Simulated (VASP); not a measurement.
# ZrAs (Pm-3m) in VASP: vibrations by perturbation theory with PBEsol

Aim: the vibrations by perturbation theory of ZrAs with PBEsol.

All numbers are computed with VASP 6.6.1; they aren't measurements. Logs are shortened: lines on timing, memory, paths and dates and some standing lists are left out, and cuts for length are marked.

## (1) The cell of the first run

Symmetry: Pm-3m, No. 221, cubic system. Conventional cell: a = 3.317 Å, b = 3.317 Å, c = 3.317 Å, α = 90.00°, β = 90.00°, γ = 90.00°. Zr (site symmetry m-3m) has 8 As at 2.87 Å and 6 Zr at 3.32 Å within 3.8 Å. As (site symmetry m-3m) has 8 Zr at 2.87 Å and 6 As at 3.32 Å within 3.8 Å.

## (2) Vibrations by perturbation theory, PBEsol

INCAR

```
  PREC = Accurate
  ENCUT = 520
  EDIFF = 1E-8
  ISMEAR = 0
  SIGMA = 0.15
  LREAL = False
  LASPH = True
  NELM = 60
  ALGO = Normal
  ISIF = 2
  LWAVE = False
  LCHARG = True
  GGA = PS
  IBRION = 8
  NSW = 1
```

KPOINTS

```
Automatic mesh
0
Gamma
  10 10 10
```

POSCAR

```
ZrAs
1.0
    3.3174765786      0.0000000000      0.0000000000
    0.0000000000      3.3174765786      0.0000000000
    0.0000000000      0.0000000000      3.3174765786
Zr As
1 1
Direct
    0.0000000000      0.0000000000      0.0000000000
    0.5000000000      0.5000000000      0.5000000000
```

Potentials or basis: VASP PAW PBE potentials, release 64 (Zr_sv, As).

The run is started by

```
$ cat potpaw_PBE.64/Zr_sv/POTCAR potpaw_PBE.64/As/POTCAR > POTCAR
$ mpirun -np 1 vasp_std > vasp.out
```

OUTCAR:

```text
PREC = Accurate
   ENCUT = 520
   EDIFF = 1E-8
   ISMEAR = 0
   LREAL = False
   LASPH = True
   NELM = 60
   ISIF = 2
   GGA = PS
   IBRION = 8
   NSW = 1

 ion  position               nearest neighbor table
   1  0.000  0.000  0.000-   2 2.87   2 2.87   2 2.87   2 2.87   2 2.87   2 2.87   2 2.87   2 2.87

   2  0.500  0.500  0.500-   1 2.87   1 2.87   1 2.87   1 2.87   1 2.87   1 2.87   1 2.87   1 2.87

  LATTYP: Found a simple cubic cell.
 ALAT       =     3.3174765786

  Lattice vectors:

 A1 = (   3.3174765786,   0.0000000000,   0.0000000000)
 A2 = (   0.0000000000,   3.3174765786,   0.0000000000)
 A3 = (   0.0000000000,   0.0000000000,   3.3174765786)

Analysis of symmetry for initial positions (statically):
=====================================================================
 Subroutine PRICEL returns:
 Original cell was already a primitive cell.

 Routine SETGRP: Setting up the symmetry group for a
 simple cubic supercell.

 Subroutine GETGRP returns: Found 48 space group operations
 (whereof 48 operations were pure point group operations)
 out of a pool of 48 trial point group operations.

The static configuration has the point symmetry O_h .

Analysis of symmetry for dynamics (positions and initial velocities):
=====================================================================
 Subroutine PRICEL returns:
 Original cell was already a primitive cell.

 Routine SETGRP: Setting up the symmetry group for a
 simple cubic supercell.

 Subroutine GETGRP returns: Found 48 space group operations
 (whereof 48 operations were pure point group operations)
 out of a pool of 48 trial point group operations.

The dynamic configuration has the point symmetry O_h .

 Subroutine INISYM returns: Found 48 space group operations
 (whereof 48 operations are pure point group operations),
 and found     1 'primitive' translations

----------------------------------------------------------------------------------------

                                     Primitive cell

  volume of cell :      36.5110

  direct lattice vectors                    reciprocal lattice vectors
     3.317476579  0.000000000  0.000000000     0.301433929  0.000000000  0.000000000
     0.000000000  3.317476579  0.000000000     0.000000000  0.301433929  0.000000000
     0.000000000  0.000000000  3.317476579     0.000000000  0.000000000  0.301433929

  length of vectors
     3.317476579  3.317476579  3.317476579     0.301433929  0.301433929  0.301433929

  position of ions in fractional coordinates (direct lattice)
     0.000000000  0.000000000  0.000000000
     0.500000000  0.500000000  0.500000000

  ion indices of the primitive-cell ions
   primitive index   ion index
                 1           1
                 2           2

----------------------------------------------------------------------------------------

 KPOINTS: Automatic mesh

Automatic generation of k-mesh.
 Grid dimensions read from file:
 generate k-points for:   10   10   10

 Generating k-lattice:

  Cartesian coordinates                     Fractional coordinates (reciprocal lattice)
     0.030143393  0.000000000  0.000000000     0.100000000  0.000000000  0.000000000
     0.000000000  0.030143393  0.000000000     0.000000000  0.100000000  0.000000000
     0.000000000  0.000000000  0.030143393     0.000000000  0.000000000  0.100000000

  Length of vectors
     0.030143393  0.030143393  0.030143393

  Shift w.r.t. Gamma in fractional coordinates (k-lattice)
     0.000000000  0.000000000  0.000000000

 Subroutine IBZKPT returns following result:
 ===========================================

 Found     56 irreducible k-points:

[... 76 lines left out ...]
 non-spin polarized calculation
 Gauss-broadening in eV      SIGMA  =   0.15
  energy-cutoff  :      520.00
  volume of cell :       36.51
 maximum number of plane-waves:      1021
 NGX is ok and might be reduce to    28
   NGX = 13   NGY = 13   NGZ = 13

--------------------------------------- Ionic step        1  -------------------------------------------

 number of electron      17.0000000 magnetization

 Free energy of the ion-electron system (eV)
  ---------------------------------------------------
  ext. energy  EPLUGINS =         0.00000000
  ---------------------------------------------------
  free energy    TOTEN  =       -16.02059236 eV

  energy without entropy =      -16.00181982  energy(sigma->0) =      -16.01120609

 E-fermi :   9.1860     XC(G=0): -11.7080

 val. band max:        9.1231871992   @ k =   0.3000   0.2000   0.1000
 cond. band min:       9.2143626407   @ k =   0.3000   0.3000   0.1000
 fundamental gap:      0.0911754415
 Fermi energy:         9.1860303846

 k-point     1 :       0.0000    0.0000    0.0000
  band No.  band energies     occupation
      1     -39.4312      2.00000
      2     -17.3489      2.00000
      3     -17.3489      2.00000
      4     -17.3489      2.00000
      5      -3.5557      2.00000
      6       7.4587      2.00000
      7       7.4587      2.00000
      8       9.7667      0.00000
      9       9.7667      0.00000
     10       9.7667      0.00000
     11      12.3310      0.00000
     12      12.3310      0.00000
[... 331 lines left out ...]
 k-point    24 :       0.3000    0.1000    0.1000
  band No.  band energies     occupation
      1     -39.4024      2.00000
      2     -17.6358      2.00000
      3     -17.3603      2.00000
      4     -17.3532      2.00000
      5      -2.2927      2.00000
      6       4.7104      2.00000
      7       7.3018      2.00000
      8       8.1252      2.00000
      9       8.8367      1.99901
     10      11.4293      0.00000
     11      12.0150      0.00000
     12      13.7836      0.00000

 [... further k-points ...]
[... 5 lines left out ...]
  --------------------------------------------------------------------------------------
  -------------------------------------------------------------------------------------
  Total        0.1087766      0.1087766      0.1087766     -0.0000000      0.0000000     -0.0000000
  in kB        4.7733396      4.7733396      4.7733396     -0.0000000      0.0000000     -0.0000000
  external PRESSURE =       4.7733396 kB  Pullay stress =       0.0000000 kB

 VOLUME and BASIS-vectors are now :
 -----------------------------------------------------------------------------
  energy-cutoff  :      520.00
  volume of cell :       36.51
      direct lattice vectors                 reciprocal lattice vectors
     3.317476579  0.000000000  0.000000000     0.301433929  0.000000000  0.000000000
     0.000000000  3.317476579  0.000000000     0.000000000  0.301433929  0.000000000
     0.000000000  0.000000000  3.317476579     0.000000000  0.000000000  0.301433929

 POSITION                                       TOTAL-FORCE (eV/Angst)
 -----------------------------------------------------------------------------------
      0.00000      0.00000      0.00000         0.000000      0.000000      0.000000
      1.65874      1.65874      1.65874         0.000000      0.000000      0.000000
 -----------------------------------------------------------------------------------
    total drift:                               -0.000000      0.000000     -0.000000

  FREE ENERGIE OF THE ION-ELECTRON SYSTEM (eV)
  ---------------------------------------------------
  free  energy   TOTEN  =       -16.0205923606 eV

  energy  without entropy=      -16.0018198173  energy(sigma->0) =      -16.01120609

[... ionic steps 2 to 3 ...]

--------------------------------------- Ionic step        4  -------------------------------------------

------------------------ aborting loop because EDIFF is reached ----------------------------------------

[... ionic steps 5 to 6 ...]

--------------------------------------- Ionic step        7  -------------------------------------------

 Free energy of the ion-electron system (eV)
  ---------------------------------------------------
  ---------------------------------------------------
  free energy    TOTEN  =        -0.04287420 eV

  energy without entropy =       -0.04287419

------------------------ aborting loop because EDIFF is reached ----------------------------------------

 INTERNAL STRAIN TENSOR  FOR ION    2  DIRECTION 1   (eV/Angst):
 -----------------------------------------------------------------------------
    -0.01236 -0.00000  0.00000
    -0.00000  0.00686  0.00000
     0.00000  0.00000  0.00686

 INTERNAL STRAIN TENSOR FOR ION    2 for displacements in x,y,z  (eV/Angst):
          X           Y           Z          XY          YZ          ZX
  --------------------------------------------------------------------------------
  x     0.00000     0.00000     0.00000     0.00000     0.00000     0.00000
  y     0.00000     0.00000     0.00000     0.00000     0.00000     0.00000
  z     0.00000     0.00000     0.00000     0.00000     0.00000     0.00000

 SECOND DERIVATIVES (NOT SYMMETRIZED)
 ------------------------------------
               1X          1Y          1Z          2X          2Y          2Z
  1X    -4.515185    0.000000    0.000000    4.515185   -0.000000   -0.000000
  1Y     0.000000   -4.515185   -0.000000   -0.000000    4.515185    0.000000
  1Z    -0.000000   -0.000000   -4.515185    0.000000    0.000000    4.515185
  2X     4.510827   -0.000000    0.000000   -4.510827    0.000000   -0.000000
  2Y    -0.000000    4.510827    0.000000    0.000000   -4.510827   -0.000000
  2Z     0.000000    0.000000    4.510827   -0.000000   -0.000000   -4.510827

 Eigenvectors and eigenvalues of the dynamical matrix
 ----------------------------------------------------

   1 f  =    5.177965 THz    32.534114 2PiTHz  172.718321 cm-1    21.414333 meV
             X         Y         Z           dx          dy          dz
      0.000000  0.000000  0.000000     0.474963    0.474963   -0.000000
      1.658738  1.658738  1.658738    -0.523842   -0.523842   -0.000000
[... 21 lines left out ...]
   6 f/i=    0.001244 THz     0.007816 2PiTHz    0.041496 cm-1     0.005145 meV
             X         Y         Z           dx          dy          dz
      0.000000  0.000000  0.000000     0.055461    0.106674   -0.731003
      1.658738  1.658738  1.658738     0.050286    0.096721   -0.662794

--------------------------------------------------------------------------------------------------------

 ELASTIC MODULI CONTR FROM IONIC RELAXATION (kBar)
 Direction    XX          YY          ZZ          XY          YZ          ZX
 --------------------------------------------------------------------------------
 XX           0.0000      0.0000      0.0000      0.0000      0.0000      0.0000
 YY           0.0000      0.0000      0.0000      0.0000      0.0000      0.0000
 ZZ           0.0000      0.0000      0.0000      0.0000      0.0000      0.0000
 XY           0.0000      0.0000      0.0000      0.0000      0.0000      0.0000
 YZ           0.0000      0.0000      0.0000      0.0000      0.0000      0.0000
 ZX           0.0000      0.0000      0.0000      0.0000      0.0000      0.0000
 --------------------------------------------------------------------------------
```

It took 4.6 min on 1 thread of Intel Xeon Platinum 8259CL at 2.50GHz (Skylake/Cascade Lake), shared host; peak memory 0.28 GiB.

Results:

* Highest phonon frequency at Γ: 173 cm⁻¹

Phonon frequencies in cm⁻¹ (negative: imaginary):
| q point | frequencies |
| --- | --- |
| (0.000, 0.000, 0.000) | 0 0 0 173 173 173 |

Caveat: the PAW data sets were made with another functional, which shifts forces and pressure a little.
